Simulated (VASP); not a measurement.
Method: PBE GGA, VASP's PBE PAW potentials (set 64) (plane waves; VASP).

A VASP calculation is set up with these files.

**INCAR**
```
ALGO = Normal
DIPOL = 0.5 0.5 0.5
EDIFF = 1E-6
ENCUT = 400
GGA = PE
IDIPOL = 3
ISMEAR = 0
LASPH = .TRUE.
LCHARG = .FALSE.
LDIPOL = .TRUE.
LMAXMIX = 4
LORBIT = 11
LREAL = .FALSE.
LVHAR = .TRUE.
LWAVE = .FALSE.
NELM = 100
NELMIN = 4
PREC = Normal
SIGMA = 0.05
SYSTEM = CuI(110) slab
```

File KPOINTS:
```
Automatic mesh
0
Gamma
4 5 1
0 0 0
```

File POSCAR:
```
CuI(110) slab
1
    6.0772797817     0.0000000000     0.0000000000
    0.0000000000     4.2972857185     0.0000000000
    0.0000000000     0.0000000000    27.9594929777
Cu I
6 6
Direct
  0.9296771226   0.0000000000   0.6683722189
  0.5263413166   0.5000000000   0.6193203235
  0.0135375159   0.0000000000   0.5378440473
  0.5135375159   0.5000000000   0.4621559527
  0.0263413166   0.0000000000   0.3806796765
  0.4296771226   0.5000000000   0.3316277811
  0.2670929517   0.0000000000   0.6143226202
  0.7518153500   0.5000000000   0.6981494909
  0.2615357430   0.0000000000   0.4605885466
  0.7615357430   0.5000000000   0.5394114534
  0.2518153500   0.0000000000   0.3018505091
  0.7670929517   0.5000000000   0.3856773798
```

POTCAR, in this order: Cu I (PBE.64 set). Program: vasp_std. Read from the step before: WAVECAR.

Unless said otherwise, spin-orbit coupling is left out, though it shifts the bands of the heavy elements here.

Q: Predict the energy per atom (σ→0), band gap (on the k-mesh).

A: 
The energy per atom (σ→0) is -2.760 eV/atom. The band gap (on the k-mesh) comes out as 1.47 eV.

File OSZICAR:
```
       N       E                     dE             d eps       ncg     rms          rms(c)
DAV:   1    -0.331163796911E+02   -0.33116E+02   -0.14220E-04  1840   0.180E-01    0.213E-02
DAV:   2    -0.331163722406E+02    0.74505E-05   -0.12061E-04  1696   0.235E-01    0.110E-02
DAV:   3    -0.331163701255E+02    0.21151E-05   -0.16727E-05  1312   0.115E-01    0.522E-03
DAV:   4    -0.331163696809E+02    0.44457E-06   -0.23434E-06   848   0.266E-02
   1 F= -.33116370E+02 E0= -.33116370E+02  d E =-.233657E-14
```

The cell is a thin slab with vacuum, built from CuI (zinc blende): (110) face.
